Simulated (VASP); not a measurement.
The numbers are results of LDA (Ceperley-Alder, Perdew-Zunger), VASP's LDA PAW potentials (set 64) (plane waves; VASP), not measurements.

A VASP calculation is set up with these files.

### INCAR
```
# general
SYSTEM  =  SiO2
PREC    =  Accurate
ENCUT   =  620
LREAL   =  F   # projection in real space or not
LASPH   =  T   # aspherical one-centre terms

# electronic loop
EDIFF   =  1E-6
NELM    =  100   # most electronic steps
ALGO    =  Normal

# smearing
ISMEAR  =  0   # Gaussian
SIGMA   =  0.05

# ions
IBRION  =  2
NSW     =  40   # most ionic steps
ISIF    =  4   # ions and shape, fixed volume
EDIFFG  =  -0.005

# output
LWAVE   =  F
LCHARG  =  F
```

KPOINTS:
```
Automatic mesh
0
Gamma
6 6 5
0 0 0
```

POSCAR:
```
SiO2
1
    2.3304352268    -4.0364323232     0.0000000000
    2.3304352268     4.0364323232     0.0000000000
    0.0000000000     0.0000000000     5.1626208633
Si O
3 6
Direct
  0.0000000000   0.4641151938   0.3333330000
  0.5358848062   0.5358848062   0.0000000000
  0.4641151938   0.0000000000   0.6666670000
  0.2764847376   0.4109848827   0.2207272615
  0.5890151173   0.8654998550   0.8873942615
  0.7235152624   0.1345001450   0.4459387385
  0.8654998550   0.5890151173   0.1126057385
  0.4109848827   0.2764847376   0.7792727385
  0.1345001450   0.7235152624   0.5540612615
```

POTCAR, in this order: Si O (LDA.64 set). Program: vasp_std.

The resulting files:

OSZICAR:
```
...
DAV:   2    -0.777197981391E+02   -0.23193E+00   -0.29075E+00  1836   0.110E+01    0.145E+00
DAV:   3    -0.776957945884E+02    0.24004E-01   -0.53068E-02  1821   0.169E+00    0.911E-01
DAV:   4    -0.776811459801E+02    0.14649E-01   -0.49930E-02  1831   0.172E+00    0.212E-01
DAV:   5    -0.776814772019E+02   -0.33122E-03   -0.10492E-02  1811   0.698E-01    0.133E-01
DAV:   6    -0.776814783261E+02   -0.11242E-05   -0.16545E-04  1826   0.835E-02    0.765E-02
DAV:   7    -0.776814241567E+02    0.54169E-04   -0.10844E-04  1796   0.970E-02    0.112E-02
DAV:   8    -0.776814268160E+02   -0.26593E-05   -0.39120E-05  1826   0.393E-02    0.618E-03
DAV:   9    -0.776814265539E+02    0.26214E-06   -0.73848E-07  1118   0.821E-03
   5 F= -.77681427E+02 E0= -.77681427E+02  d E =-.194598E+00
       N       E                     dE             d eps       ncg     rms          rms(c)
DAV:   1    -0.776811552985E+02    0.27152E-03   -0.53981E-01  1626   0.526E+00    0.159E-01
DAV:   2    -0.776819420887E+02   -0.78679E-03   -0.98959E-03  1836   0.657E-01    0.822E-02
DAV:   3    -0.776818459743E+02    0.96114E-04   -0.14949E-04  1887   0.942E-02    0.491E-02
DAV:   4    -0.776818022745E+02    0.43700E-04   -0.14114E-04  1831   0.968E-02    0.784E-03
DAV:   5    -0.776818041848E+02   -0.19104E-05   -0.28584E-05  1801   0.379E-02    0.582E-03
DAV:   6    -0.776818040479E+02    0.13694E-06   -0.37525E-07  1143   0.453E-03
   6 F= -.77681804E+02 E0= -.77681804E+02  d E =-.194975E+00
       N       E                     dE             d eps       ncg     rms          rms(c)
DAV:   1    -0.775865684643E+02    0.95236E-01   -0.18047E+01  1566   0.302E+01    0.215E+00
DAV:   2    -0.776185173822E+02   -0.31949E-01   -0.52145E-01  1836   0.479E+00    0.638E-01
DAV:   3    -0.776071244154E+02    0.11393E-01   -0.10898E-02  1836   0.930E-01    0.335E-01
DAV:   4    -0.776039792651E+02    0.31452E-02   -0.13570E-02  1831   0.879E-01    0.601E-02
DAV:   5    -0.776041553434E+02   -0.17608E-03   -0.24700E-03  1816   0.346E-01    0.825E-02
DAV:   6    -0.776041502579E+02    0.50855E-05   -0.10101E-04  1831   0.786E-02    0.380E-02
DAV:   7    -0.776041379257E+02    0.12332E-04   -0.19889E-05  1801   0.435E-02    0.108E-02
DAV:   8    -0.776041374699E+02    0.45581E-06   -0.11563E-05  1816   0.236E-02    0.451E-03
DAV:   9    -0.776041373546E+02    0.11530E-06   -0.14571E-06  1123   0.941E-03
   7 F= -.77604137E+02 E0= -.77604137E+02  d E =0.776667E-01
       N       E                     dE             d eps       ncg     rms          rms(c)
DAV:   1    -0.776731002924E+02   -0.68963E-01   -0.12457E+01  1566   0.251E+01    0.180E+00
DAV:   2    -0.776949851728E+02   -0.21885E-01   -0.36441E-01  1836   0.399E+00    0.542E-01
DAV:   3    -0.776871900657E+02    0.77951E-02   -0.72847E-03  1836   0.767E-01    0.293E-01
DAV:   4    -0.776849886335E+02    0.22014E-02   -0.96502E-03  1826   0.743E-01    0.589E-02
DAV:   5    -0.776851175070E+02   -0.12887E-03   -0.18213E-03  1821   0.300E-01    0.728E-02
DAV:   6    -0.776851088649E+02    0.86421E-05   -0.69093E-05  1821   0.677E-02    0.343E-02
DAV:   7    -0.776851030185E+02    0.58464E-05   -0.99426E-06  1816   0.306E-02    0.119E-02
DAV:   8    -0.776851023953E+02    0.62327E-06   -0.58972E-06  1816   0.187E-02
   8 F= -.77685102E+02 E0= -.77685102E+02  d E =-.329835E-02
       N       E                     dE             d eps       ncg     rms          rms(c)
DAV:   1    -0.776853621053E+02   -0.25909E-03   -0.17578E+00  1566   0.937E+00    0.287E-01
DAV:   2    -0.776880259432E+02   -0.26638E-02   -0.33810E-02  1836   0.122E+00    0.130E-01
DAV:   3    -0.776876616616E+02    0.36428E-03   -0.45016E-04  1826   0.177E-01    0.740E-02
DAV:   4    -0.776875128662E+02    0.14880E-03   -0.60375E-04  1826   0.191E-01    0.125E-02
DAV:   5    -0.776875229444E+02   -0.10078E-04   -0.11783E-04  1826   0.729E-02    0.139E-02
DAV:   6    -0.776875218778E+02    0.10665E-05   -0.41532E-06  1783   0.142E-02    0.485E-03
DAV:   7    -0.776875217002E+02    0.17759E-06   -0.15232E-06  1163   0.998E-03
   9 F= -.77687522E+02 E0= -.77687522E+02  d E =-.241930E-02
       N       E                     dE             d eps       ncg     rms          rms(c)
DAV:   1    -0.776875005109E+02    0.21367E-04   -0.52751E-02  1566   0.162E+00    0.503E-02
DAV:   2    -0.776875796095E+02   -0.79099E-04   -0.10204E-03  1836   0.211E-01    0.227E-02
DAV:   3    -0.776875684990E+02    0.11111E-04   -0.13796E-05  1816   0.310E-02    0.128E-02
DAV:   4    -0.776875640639E+02    0.44351E-05   -0.18484E-05  1831   0.333E-02    0.228E-03
DAV:   5    -0.776875643571E+02   -0.29321E-06   -0.35534E-06  1779   0.127E-02
  10 F= -.77687564E+02 E0= -.77687564E+02  d E =-.246196E-02
       N       E                     dE             d eps       ncg     rms          rms(c)
DAV:   1    -0.776879182576E+02   -0.35419E-03   -0.16187E-01  1566   0.288E+00    0.105E-01
DAV:   2    -0.776880543850E+02   -0.13613E-03   -0.25465E-03  1831   0.343E-01    0.558E-02
DAV:   3    -0.776880024155E+02    0.51970E-04   -0.50866E-05  1831   0.598E-02    0.292E-02
DAV:   4    -0.776879871762E+02    0.15239E-04   -0.43430E-05  1834   0.515E-02    0.426E-03
DAV:   5    -0.776879875923E+02   -0.41610E-06   -0.67596E-06  1801   0.188E-02
  11 F= -.77687988E+02 E0= -.77687988E+02  d E =-.423235E-03
       N       E                     dE             d eps       ncg     rms          rms(c)
DAV:   1    -0.776880546424E+02   -0.67466E-04   -0.11853E-01  1566   0.246E+00    0.910E-02
DAV:   2    -0.776881528456E+02   -0.98203E-04   -0.18632E-03  1831   0.293E-01    0.475E-02
DAV:   3    -0.776881142184E+02    0.38627E-04   -0.37895E-05  1831   0.516E-02    0.246E-02
DAV:   4    -0.776881031803E+02    0.11038E-04   -0.31888E-05  1834   0.439E-02    0.367E-03
DAV:   5    -0.776881034784E+02   -0.29808E-06   -0.49199E-06  1796   0.161E-02
  12 F= -.77688103E+02 E0= -.77688103E+02  d E =-.539121E-03
       N       E                     dE             d eps       ncg     rms          rms(c)
DAV:   1    -0.776882314259E+02   -0.12825E-03   -0.82787E-03  1596   0.671E-01    0.701E-02
DAV:   2    -0.776881661427E+02    0.65283E-04   -0.11109E-04  1839   0.769E-02    0.371E-02
DAV:   3    -0.776881336468E+02    0.32496E-04   -0.42054E-05  1882   0.497E-02    0.626E-03
DAV:   4    -0.776881333350E+02    0.31173E-06   -0.51321E-06  1590   0.162E-02
  13 F= -.77688133E+02 E0= -.77688133E+02  d E =-.298567E-04
       N       E                     dE             d eps       ncg     rms          rms(c)
DAV:   1    -0.776881345293E+02   -0.88256E-06   -0.84229E-05  1636   0.676E-02    0.712E-03
DAV:   2    -0.776881338478E+02    0.68149E-06   -0.94743E-07  1163   0.753E-03
  14 F= -.77688134E+02 E0= -.77688134E+02  d E =-.303695E-04
       N       E                     dE             d eps       ncg     rms          rms(c)
DAV:   1    -0.776881517803E+02   -0.17251E-04   -0.12562E-03  1576   0.256E-01    0.183E-02
DAV:   2    -0.776881497394E+02    0.20408E-05   -0.21526E-05  1967   0.315E-02    0.942E-03
DAV:   3    -0.776881478329E+02    0.19065E-05   -0.14940E-06  1163   0.106E-02    0.222E-03
DAV:   4    -0.776881477620E+02    0.70901E-07   -0.56083E-07  1063   0.569E-03
  15 F= -.77688148E+02 E0= -.77688148E+02  d E =-.139142E-04
       N       E                     dE             d eps       ncg     rms          rms(c)
DAV:   1    -0.776881586499E+02   -0.10817E-04   -0.17795E-03  1576   0.304E-01    0.222E-02
DAV:   2    -0.776881557286E+02    0.29214E-05   -0.32765E-05  1972   0.386E-02    0.113E-02
DAV:   3    -0.776881529372E+02    0.27914E-05   -0.21221E-06  1173   0.127E-02    0.283E-03
DAV:   4    -0.776881528082E+02    0.12894E-06   -0.84410E-07  1083   0.700E-03
  16 F= -.77688153E+02 E0= -.77688153E+02  d E =-.189604E-04
```

File OUTCAR:
```
------------------------ aborting loop because EDIFF is reached ----------------------------------------
  FORCE on cell =-STRESS in cart. coord.  units (eV):
  Direction    XX          YY          ZZ          XY          YZ          ZX
  --------------------------------------------------------------------------------------
  Total        3.7323056      3.7323060      3.7325589      0.0000000      0.0000000      0.0000000
  in kB       61.5676866     61.5676941     61.5718661      0.0000000      0.0000000      0.0000000
  external PRESSURE =      61.5690823 kB  Pullay stress =       0.0000000 kB
  volume of cell :       97.13
      direct lattice vectors                 reciprocal lattice vectors
     2.317629894 -4.014252974  0.000000000     0.215737638 -0.124556176  0.000000000
     2.317629894  4.014252974 -0.000000000     0.215737638  0.124556176 -0.000000000
    -0.000000000  0.000000000  5.219827152     0.000000000  0.000000000  0.191577225
 POSITION                                       TOTAL-FORCE (eV/Angst)
 -----------------------------------------------------------------------------------
      3.35310     -2.22076      1.73994         0.000726      0.001258      0.000000
      2.56431      0.00000     -0.00000        -0.001452     -0.000000      0.000000
      3.35310      2.22076      3.47989         0.000726     -0.001258      0.000000
      1.62455      0.38475      1.25269         0.000927     -0.000391     -0.001406
      3.48978      1.21452      4.73258        -0.000125      0.000998     -0.001406
      1.83856     -2.41498      2.22719        -0.000802      0.000607      0.001406
      3.48978     -1.21452      0.48725        -0.000125     -0.000998      0.001406
      1.62455     -0.38475      3.96714         0.000927      0.000391      0.001406
      1.83856      2.41498      2.99263        -0.000802     -0.000607     -0.001406
 -----------------------------------------------------------------------------------
    total drift:                               -0.001339     -0.000479      0.000005
  FREE ENERGIE OF THE ION-ELECTRON SYSTEM (eV)
  ---------------------------------------------------
  free  energy   TOTEN  =       -77.6881528082 eV

  energy  without entropy=      -77.6881528082  energy(sigma->0) =      -77.68815281

 reached required accuracy - stopping structural energy minimisation
```
(Selected blocks of OUTCAR.)

### CONTCAR
```
SiO2
   1.00000000000000
     2.3176298940163105   -4.0142529739926811    0.0000000000000000
     2.3176298940163105    4.0142529739926811   -0.0000000000000000
    -0.0000000000000000    0.0000000000000000    5.2198271517515744
  Si              O
     3     6
Direct
     0.9999999999766011    0.4467807643850270    0.3333330000000032
     0.5532192356383719    0.5532192356383719    0.0000000000000000
     0.4467807643850270    0.9999999999766011    0.6666669999999968
     0.3025524417644560    0.3983986522405458    0.2399866226446238
     0.6016013478511520    0.9041537897343366    0.9066536226446206
     0.6974475581251192    0.0958462102843902    0.4266793773553754
     0.9041537897343366    0.6016013478511520    0.0933463773553793
     0.3983986522405459    0.3025524417644560    0.7600133773553762
     0.0958462102843902    0.6974475581251192    0.5733206226446245
```

The compound is SiO2 in the quartz structure. This cell is one point of a volume scan, at 0.88 of the reference volume. Symmetry was kept, so distortions that lower it aren't found.
